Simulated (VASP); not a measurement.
## HfB2: the relaxed cell at several levels of theory

Which functional gives which lattice for HfB2? The starting structure is a measured crystal structure from the Crystallography Open Database.

Calculated with VASP 6.6.1; Kohn-Sham DFT with plane waves and PAW; PBEsol, LDA, PBE, PBEsol + D3(BJ), r2SCAN, r2SCAN + rVV10, vdW-DF-cx and SCAN.

### 1. The structure

Symmetry: P6/mmm, No. 191, hexagonal system. Conventional cell: a = 3.140 Å, b = 3.140 Å, c = 3.480 Å, α = 90.00°, β = 90.00°, γ = 120.00°. Nearest to Hf lie 12 B at 2.51 Å. Nearest to B lie 3 B at 1.81 Å and 6 Hf at 2.51 Å. Farther neighbours are not listed.

### 2. Relaxation with PBEsol

PBEsol restores the gradient expansion of exchange and is tuned for the cells of solids.

The input, INCAR:

```
SYSTEM = HfB2
PREC = Accurate
ENCUT = 450
EDIFF = 1E-06
NELM = 100
ISMEAR = 1
SIGMA = 0.1
LREAL = .FALSE.
ALGO = Normal
GGA = PS
NBANDS = 14
LORBIT = 11
LWAVE = .FALSE.
LCHARG = .FALSE.
KPAR = 2
IBRION = 2
NSW = 50
ISIF = 3
EDIFFG = -0.01
```

The input, POSCAR:

```
HfB2
1.0
    3.1400000000      0.0000000000      0.0000000000
   -1.5700000000      2.7193197679      0.0000000000
    0.0000000000      0.0000000000      3.4800000000
Hf B
1 2
Direct
    0.0000000000      0.0000000000      0.0000000000
    0.6666666667      0.3333333333      0.5000000000
    0.3333333333      0.6666666667      0.5000000000
```

The input, KPOINTS:

```
Automatic mesh
0
Gamma
10 10 8
0 0 0
```

The projector-augmented-wave data sets are Hf_pv and B (PBE family, release 64).

Run with:

```bash
mpirun -np 2 vasp_std
```

Log:

```text
[banner, memory and clock lines left out]
running    2 mpi-ranks, on    1 nodes
 distrk:  each k-point on    1 cores,    2 groups
 distr:  one band on    1 cores,    1 groups

 POSCAR found type information on POSCAR HfB
 POSCAR found :  2 types and       3 ions
|                                                                             |
|               ----> ADVICE to this user running VASP <----                  |
|                                                                             |
|     You enforced a specific xc type in the INCAR file but a different       |
|     [... a line on the potential file left out ...]
|     I HOPE YOU KNOW WHAT YOU ARE DOING!                                     |
|                                                                             |

 LDA part: xc-table for (Slater+PW92), standard interpolation
 POSCAR, INCAR and KPOINTS ok, starting setup
 FFT: planning ... GRIDC
 FFT: planning ... GRID_SOFT
 FFT: planning ... GRID
 WAVECAR not read
 entering main loop
       N       E                     dE             d eps       ncg     rms          rms(c)
DAV:   1     0.208088206468E+02    0.20809E+02   -0.73770E+03  1968   0.966E+02
DAV:   2    -0.286491184315E+02   -0.49458E+02   -0.46264E+02  2556   0.208E+02
DAV:   3    -0.300534078241E+02   -0.14043E+01   -0.13956E+01  2566   0.261E+01
DAV:   4    -0.300602473318E+02   -0.68395E-02   -0.68370E-02  2242   0.220E+00
DAV:   5    -0.300602952273E+02   -0.47895E-04   -0.47890E-04  2578   0.155E-01    0.534E+01
DAV:   6    -0.279687151108E+02    0.20916E+01   -0.32704E+00  2362   0.123E+01    0.388E+01
DAV:   7    -0.279233748380E+02    0.45340E-01   -0.11040E+00  2446   0.741E+00    0.109E+01
DAV:   8    -0.278581867667E+02    0.65188E-01   -0.29803E-01  2326   0.396E+00    0.159E+00
DAV:   9    -0.278540754903E+02    0.41113E-02   -0.23097E-02  2320   0.119E+00    0.388E-01
DAV:  10    -0.278539003296E+02    0.17516E-03   -0.81957E-04  2404   0.238E-01    0.262E-01
DAV:  11    -0.278539056523E+02   -0.53227E-05   -0.62605E-05  2458   0.598E-02    0.114E-01
DAV:  12    -0.278539030631E+02    0.25892E-05   -0.45315E-06  2284   0.165E-02    0.138E-02
DAV:  13    -0.278539031493E+02   -0.86162E-07   -0.24484E-07  1082   0.417E-03
   1 F= -.27853903E+02 E0= -.27853723E+02  d E =-.278539E+02
[...]
2 F= -.27848772E+02 E0= -.27848595E+02  d E =0.513142E-02
[...]
3 F= -.27861136E+02 E0= -.27860958E+02  d E =-.723322E-02
[...]
4 F= -.27861135E+02 E0= -.27860956E+02  d E =-.723161E-02
 curvature:  -0.21 expect dE=-0.528E-04 dE for cont linesearch -0.161E-05
 ZBRENT: accuracy reached
 trial: gam= 0.02307 g(F)=  0.127E-49 g(S)=  0.252E-03 ort =-0.501E-03 (trialstep = 0.889E+00)
 search vector abs. value=  0.247E-03
 bond charge predicted
       N       E                     dE             d eps       ncg     rms          rms(c)
DAV:   1    -0.278613631241E+02   -0.22743E-03   -0.98004E-03  2038   0.764E-01    0.132E-01
DAV:   2    -0.278612780523E+02    0.85072E-04   -0.12531E-04  2464   0.887E-02    0.568E-02
DAV:   3    -0.278612423392E+02    0.35713E-04   -0.30329E-05  2474   0.412E-02    0.168E-02
DAV:   4    -0.278612403540E+02    0.19852E-05   -0.36252E-06  2482   0.145E-02    0.101E-02
DAV:   5    -0.278612403081E+02    0.45882E-07   -0.17299E-07  1034   0.302E-03
   5 F= -.27861240E+02 E0= -.27861060E+02  d E =-.105547E-03
 trial-energy change:   -0.000106  1 .order   -0.000106   -0.000214    0.000001
 step:   0.8836(harm=  0.8836)  dis= 0.00000  next Energy=   -27.861241 (dE=-0.106E-03)
 reached required accuracy - stopping structural energy minimisation
```

It took 11 s on 2 MPI ranks of Intel Xeon 6975P-C (Granite Rapids), shared host; peak memory 0.28 GiB.

Lines that name or quote the potential files are left out of all logs, and their timing lines are given in words.

Parts of OUTCAR (step 2):

```text
ion  position               nearest neighbor table
   1  0.000  0.000  0.000-   2 2.51   3 2.51   2 2.51   3 2.51   2 2.51   2 2.51   3 2.51   3 2.51
                             2 2.51   2 2.51   3 2.51   3 2.51
   2  0.667  0.333  0.500-   3 1.81   3 1.81   3 1.81   1 2.51   1 2.51   1 2.51   1 2.51   1 2.51
                             1 2.51
   3  0.333  0.667  0.500-   2 1.81   2 1.81   2 1.81   1 2.51   1 2.51   1 2.51   1 2.51   1 2.51
                             1 2.51

  LATTYP: Found a hexagonal cell.
 ALAT       =     3.1400000000
 C/A-ratio  =     1.1082802548

 Subroutine GETGRP returns: Found 24 space group operations
 (whereof 24 operations were pure point group operations)

The static configuration has the point symmetry D_6h.

 Found     70 irreducible k-points:

   k-points           NKPTS =     70   k-points in BZ     NKDIM =     70   number of bands    NBANDS=     14

   dimension x,y,z NGX =    24 NGY =   24 NGZ =   24
   dimension x,y,z NGXF=    48 NGYF=   48 NGZF=   48

   ENCUT  =  450.0 eV  33.07 Ry    5.75 a.u.   5.43  5.43  6.02*2*pi/ulx,y,z

   NELECT =      16.0000    total number of electrons

 k-points in reciprocal lattice and weights: Automatic mesh
   0.00000000  0.00000000  0.00000000       0.001
   0.10000000  0.00000000  0.00000000       0.007
   0.20000000  0.00000000  0.00000000       0.007
   0.30000000  0.00000000  0.00000000       0.007
   0.40000000  0.00000000  0.00000000       0.007
   0.50000000  0.00000000  0.00000000       0.004
   0.10000000  0.10000000  0.00000000       0.007
   0.20000000  0.10000000  0.00000000       0.015
   0.30000000  0.10000000  0.00000000       0.015
[...]
0.40000000  0.20000000  0.50000000       0.007
   0.30000000  0.30000000  0.50000000       0.007

 average (electrostatic) potential at core
       1 -33.9153       2 -25.0187       3 -25.0187

 E-fermi :   7.5257

 k-point     1 :       0.0000    0.0000    0.0000
  band No.  band energies     occupation
    ...
      4      -6.1295      2.00000
      5       4.6165      2.00000
      6       4.7466      2.00000
      7       4.7466      2.00000
      8       4.9739      2.00000
      9      11.7708      0.00000
     10      11.7708      0.00000
     11      12.4760      0.00000
     12      12.4760      0.00000
     13      12.7503      0.00000
    ...

 k-point     2 :       0.1000    0.0000    0.0000
  band No.  band energies     occupation
    ...
      4      -5.9095      2.00000
      5       4.1565      2.00000
      6       4.7398      2.00000
      7       4.7767      2.00000
      8       4.8315      2.00000
      9      11.0603      0.00000
     10      11.6182      0.00000
     11      11.6431      0.00000
     12      12.0344      0.00000
     13      13.4360      0.00000
    ...

 k-point     3 :       0.2000    0.0000    0.0000
  band No.  band energies     occupation
    ...
      4      -5.2850      2.00000
      5       2.8402      2.00000
      6       4.3398      2.00000
      7       4.6692      2.00000
      8       5.2647      2.00000
      9       9.9234      0.00000
     10      11.2507      0.00000
     11      11.4708      0.00000
     12      11.9640      0.00000
     13      13.8700      0.00000
    ...

  Total        0.0149498      0.0149498      0.0150343      0.0000000     -0.0000000      0.0000000
  in kB        0.8205181      0.8205181      0.8251585      0.0000000     -0.0000000      0.0000000
  external PRESSURE =       0.8220649 kB  Pullay stress =       0.0000000 kB

  energy-cutoff  :      450.00
  volume of cell :       29.19
      direct lattice vectors                 reciprocal lattice vectors
     3.124555066  0.000000000  0.000000000     0.320045568  0.184778395  0.000000000
    -1.562277533  2.705944063 -0.000000000    -0.000000000  0.369556789  0.000000000
    -0.000000000 -0.000000000  3.452634718    -0.000000000  0.000000000  0.289633883

 POSITION                                       TOTAL-FORCE (eV/Angst)
 -----------------------------------------------------------------------------------
      3.12456      0.00000      0.00000        -0.000000      0.000000     -0.000000
      1.56228      0.90198      1.72632         0.000000      0.000000      0.000000
     -0.00000      1.80396      1.72632        -0.000000     -0.000000     -0.000000
 -----------------------------------------------------------------------------------
    total drift:                                0.000000      0.000000     -0.000000

  FREE ENERGIE OF THE ION-ELECTRON SYSTEM (eV)
  ---------------------------------------------------
  free  energy   TOTEN  =       -27.8612403081 eV

  energy  without entropy=      -27.8607006184  energy(sigma->0) =      -27.86106041

 reached required accuracy - stopping structural energy minimisation

 total charge
# of ion       s       p       d       tot
------------------------------------------
    1        0.304   6.610   1.883   8.798
    2        0.664   1.286   0.000   1.950
    3        0.664   1.286   0.000   1.950
--------------------------------------------------
tot          1.633   9.181   1.883  12.698

[... 3 further parts left out ...]
```

The PAW data sets were made with PBE, which is usual practice but a small mismatch for other functionals. The run keeps the 24 symmetry operations of its start, so it cannot find a distortion of lower symmetry.

With PBEsol the relaxed cell holds 9.731 Å³ an atom, -1.76 % against the measured cell, with a = 3.125 Å and c = 3.453 Å. Pressures at 0.985 and 1.015 times this volume, from two more relaxations that aren't shown, give a bulk modulus of 264.9 GPa.

### 3. Relaxation with LDA

LDA, the lowest rung, knows the local density alone. This run starts from the cell of an earlier relaxation, which isn't shown; the restart sets up the plane waves anew.

INCAR: that of step 2 with these lines changed.

```diff
@@ -9,3 +9,3 @@
 ALGO = Normal
-GGA = PS
+GGA = CA
 NBANDS = 14
```

The input, POSCAR:

```
HfB2
1.0
    3.1021558914      0.0000000000      0.0000000000
   -1.5510779457      2.6865458085      0.0000000000
    0.0000000000      0.0000000000      3.4329662810
Hf B
1 2
Direct
    0.0000000000      0.0000000000      0.0000000000
    0.6666666667      0.3333333333      0.5000000000
    0.3333333333      0.6666666667      0.5000000000
```

KPOINTS is that of step 2.

PAW data sets: Hf_pv and B (LDA family, release 64).

Run with:

```bash
mpirun -np 2 vasp_std
```

Log:

```text
[banner, memory and clock lines left out]
running    2 mpi-ranks, on    1 nodes
[...]
LDA part: xc-table for (Slater(with rela. corr.)+CA(PZ))
 , standard interpolation
 POSCAR, INCAR and KPOINTS ok, starting setup
[...]
entering main loop
       N       E                     dE             d eps       ncg     rms          rms(c)
DAV:   1     0.217836135262E+02    0.21784E+02   -0.74529E+03  1968   0.974E+02
DAV:   2    -0.301087734648E+02   -0.51892E+02   -0.48789E+02  2542   0.213E+02
DAV:   3    -0.314745132048E+02   -0.13657E+01   -0.13590E+01  2608   0.261E+01
DAV:   4    -0.314804452666E+02   -0.59321E-02   -0.59313E-02  2260   0.206E+00
[...]
DAV:  11    -0.289494043619E+02   -0.35739E-05   -0.67401E-05  2470   0.620E-02    0.120E-01
DAV:  12    -0.289494021826E+02    0.21794E-05   -0.43676E-06  2296   0.160E-02    0.217E-02
DAV:  13    -0.289494021754E+02    0.71373E-08   -0.23930E-07  1100   0.404E-03
   1 F= -.28949402E+02 E0= -.28949233E+02  d E =-.289494E+02
[...]
reached required accuracy - stopping structural energy minimisation
```

It took 4 s on 2 MPI ranks; peak memory 0.26 GiB.

OUTCAR, selected parts (step 3):

```text
  Total        0.0167397      0.0167397      0.0120090      0.0000000     -0.0000000      0.0000000
  in kB        0.9374140      0.9374140      0.6724963      0.0000000     -0.0000000      0.0000000
  external PRESSURE =       0.8491081 kB  Pullay stress =       0.0000000 kB

 POSITION                                       TOTAL-FORCE (eV/Angst)
 -----------------------------------------------------------------------------------
      0.00000      0.00000      0.00000        -0.000000      0.000000     -0.000000
      1.55108      0.89552      1.71648        -0.000000      0.000000      0.000000
     -0.00000      1.79103      1.71648         0.000000     -0.000000     -0.000000
 -----------------------------------------------------------------------------------
    total drift:                               -0.000000      0.000000      0.000000

  FREE ENERGIE OF THE ION-ELECTRON SYSTEM (eV)
  ---------------------------------------------------
  free  energy   TOTEN  =       -28.9494021754 eV

  energy  without entropy=      -28.9488940353  energy(sigma->0) =      -28.94923280

[... 2 parts as in an earlier step ...]

[... 2 further parts left out ...]
[key lines of the parts left out:]
E-fermi :   7.7955
```

With LDA the relaxed cell holds 9.537 Å³ an atom, -3.72 % against the measured cell, with a = 3.102 Å and c = 3.433 Å. That is -1.99 % from PBEsol. Pressures at 0.985 and 1.015 times this volume, from two more relaxations that aren't shown, give a bulk modulus of 277.2 GPa.

### 4. Relaxation with PBE

PBE, the usual starting point, adds the gradient of the density.

INCAR: that of step 3 with these lines changed.

```diff
@@ -9,3 +9,3 @@
 ALGO = Normal
-GGA = CA
+GGA = PE
 NBANDS = 14
```

The input, POSCAR:

```
HfB2
1.0
    3.1400000000      0.0000000000      0.0000000000
   -1.5700000000      2.7193197679      0.0000000000
    0.0000000000      0.0000000000      3.4800000000
Hf B
1 2
Direct
    0.0000000000      0.0000000000      0.0000000000
    0.6666666667      0.3333333333      0.5000000000
    0.3333333333      0.6666666667      0.5000000000
```

KPOINTS is that of step 3.

Potentials, in the order of the species: Hf_pv and B (PBE family, release 64).

Run with:

```bash
mpirun -np 2 vasp_std
```

Log:

```text
[banner, memory and clock lines left out]
running    2 mpi-ranks, on    1 nodes
[...]
LDA part: xc-table for (Slater+PW92), standard interpolation
 POSCAR, INCAR and KPOINTS ok, starting setup
[...]
entering main loop
       N       E                     dE             d eps       ncg     rms          rms(c)
DAV:   1     0.222833629433E+02    0.22283E+02   -0.73802E+03  1968   0.966E+02
DAV:   2    -0.273439552395E+02   -0.49627E+02   -0.46427E+02  2556   0.208E+02
DAV:   3    -0.287627082329E+02   -0.14188E+01   -0.14104E+01  2596   0.263E+01
DAV:   4    -0.287696676424E+02   -0.69594E-02   -0.69580E-02  2218   0.221E+00
[...]
DAV:  11    -0.263964242203E+02   -0.65078E-05   -0.60423E-05  2470   0.602E-02    0.132E-01
DAV:  12    -0.263964211145E+02    0.31058E-05   -0.42138E-06  2338   0.163E-02    0.153E-02
DAV:  13    -0.263964212563E+02   -0.14183E-06   -0.27969E-07  1112   0.448E-03
   1 F= -.26396421E+02 E0= -.26396245E+02  d E =-.263964E+02
[... from here on, the cycles between the ionic steps are left out ...]
   2 F= -.26396361E+02 E0= -.26396186E+02  d E =0.602135E-04
   3 F= -.26396904E+02 E0= -.26396728E+02  d E =-.482796E-03
   4 F= -.26396954E+02 E0= -.26396779E+02  d E =-.497275E-04
 trial-energy change:   -0.000050  1 .order   -0.000051   -0.000112    0.000010
 step:   0.8257(harm=  0.8257)  dis= 0.00000  next Energy=   -26.396956 (dE=-0.516E-04)
 reached required accuracy - stopping structural energy minimisation
```

Wall time 9.8 s (2 MPI ranks); peak memory 0.29 GiB.

From OUTCAR (step 4):

```text
  Total        0.0059240      0.0059240     -0.0022915      0.0000000     -0.0000000      0.0000000
  in kB        0.3180942      0.3180942     -0.1230471      0.0000000     -0.0000000      0.0000000
  external PRESSURE =       0.1710471 kB  Pullay stress =       0.0000000 kB

 POSITION                                       TOTAL-FORCE (eV/Angst)
 -----------------------------------------------------------------------------------
     -0.00000     -0.00000      3.49132        -0.000000     -0.000000      0.000000
      1.57070      0.90685      1.74566        -0.000000      0.000000      0.000000
     -0.00000      1.81369      1.74566         0.000000     -0.000000     -0.000000
 -----------------------------------------------------------------------------------
    total drift:                               -0.000000      0.000000      0.000000

  FREE ENERGIE OF THE ION-ELECTRON SYSTEM (eV)
  ---------------------------------------------------
  free  energy   TOTEN  =       -26.3969537800 eV

  energy  without entropy=      -26.3964303959  energy(sigma->0) =      -26.39677932

[... 2 parts as in an earlier step ...]

[... 2 further parts left out ...]
[key lines of the parts left out:]
E-fermi :   7.4961
```

With PBE the relaxed cell holds 9.946 Å³ an atom, +0.42 % against the measured cell, with a = 3.141 Å and c = 3.491 Å. That is +2.21 % from PBEsol. Pressures at 0.985 and 1.015 times this volume, from two more relaxations that aren't shown, give a bulk modulus of 252.0 GPa.

### 5. Relaxation with PBEsol + D3(BJ)

D3 with Becke-Johnson damping keeps a finite attraction at short range. This run starts from the cell of an earlier relaxation, which isn't shown; the restart sets up the plane waves anew.

INCAR: that of step 4 with these lines changed.

```diff
@@ -9,3 +9,4 @@
 ALGO = Normal
-GGA = PE
+GGA = PS
+IVDW = 12
 NBANDS = 14
```

The input, POSCAR:

```
HfB2
1.0
    3.1034792089      0.0000000000      0.0000000000
   -1.5517396045      2.6876918350      0.0000000000
    0.0000000000      0.0000000000      3.4222069074
Hf B
1 2
Direct
    0.0000000000      0.0000000000      0.0000000000
    0.6666666667      0.3333333333      0.5000000000
    0.3333333333      0.6666666667      0.5000000000
```

KPOINTS is that of step 4.

Run with:

```bash
mpirun -np 2 vasp_std
```

Log:

```text
[banner, memory and clock lines left out]
running    2 mpi-ranks, on    1 nodes
[...]
[... a notice as in an earlier step ...]

 LDA part: xc-table for (Slater+PW92), standard interpolation
 POSCAR, INCAR and KPOINTS ok, starting setup
[...]
entering main loop
       N       E                     dE             d eps       ncg     rms          rms(c)
DAV:   1     0.238724452172E+02    0.23872E+02   -0.75249E+03  1960   0.977E+02
DAV:   2    -0.286516088355E+02   -0.52524E+02   -0.49016E+02  2624   0.213E+02
DAV:   3    -0.300824478214E+02   -0.14308E+01   -0.14236E+01  2590   0.266E+01
DAV:   4    -0.300885101324E+02   -0.60623E-02   -0.60613E-02  2272   0.214E+00
[...]
DAV:  11    -0.278480723828E+02   -0.52336E-05   -0.57606E-05  2452   0.578E-02    0.101E-01
DAV:  12    -0.278480702204E+02    0.21625E-05   -0.37921E-06  2290   0.152E-02    0.182E-02
DAV:  13    -0.278480703341E+02   -0.11374E-06   -0.21071E-07  1070   0.390E-03
   1 F= -.28929632E+02 E0= -.28929453E+02  d E =-.289296E+02
[...]
reached required accuracy - stopping structural energy minimisation
```

Elapsed: 4.2 s, on 2 MPI ranks; peak memory 0.3 GiB.

Parts of OUTCAR (step 5):

```text
 Edisp (eV)   -1.08156

  Total       0.01893     0.01893     0.01958    -0.00000     0.00000     0.00000
  in kB       1.06231     1.06231     1.09908    -0.00000     0.00000     0.00000
  external pressure =        1.07 kB  Pullay stress =        0.00 kB

 POSITION                                       TOTAL-FORCE (eV/Angst)
 -----------------------------------------------------------------------------------
      0.00000      0.00000      0.00000        -0.000000      0.000000      0.000000
      1.55174      0.89590      1.71110         0.000000     -0.000000      0.000000
     -0.00000      1.79179      1.71110        -0.000000      0.000000     -0.000000
 -----------------------------------------------------------------------------------
    total drift:                               -0.000000      0.000000      0.000000

  FREE ENERGIE OF THE ION-ELECTRON SYSTEM (eV)
  ---------------------------------------------------
  free  energy   TOTEN  =       -28.9296320429 eV

  energy  without entropy=      -28.9290963699  energy(sigma->0) =      -28.92945349

[... 2 parts as in an earlier step ...]

[... 2 further parts left out ...]
[key lines of the parts left out:]
E-fermi :   7.6977
```

With PBEsol + D3(BJ) the relaxed cell holds 9.515 Å³ an atom, -3.93 % against the measured cell, with a = 3.103 Å and c = 3.422 Å. That is -2.21 % from PBEsol. Pressures at 0.985 and 1.015 times this volume, from two more relaxations that aren't shown, give a bulk modulus of 276.8 GPa.

(Part 1 of 2 ends here.)

[Lines on the potential files, build, host, timing and source positions are cut from VASP's logs without a mark.]

[Logs are printed without paths, hosts, clocks, repeated set-up lines and the standing remarks that a program may print on its own settings, such as how far it seeks lower states.]

[Hosts, paths, dates, database ids (printed as entryN), source tags and the programs' standing remarks are cut or masked in the printed files.]
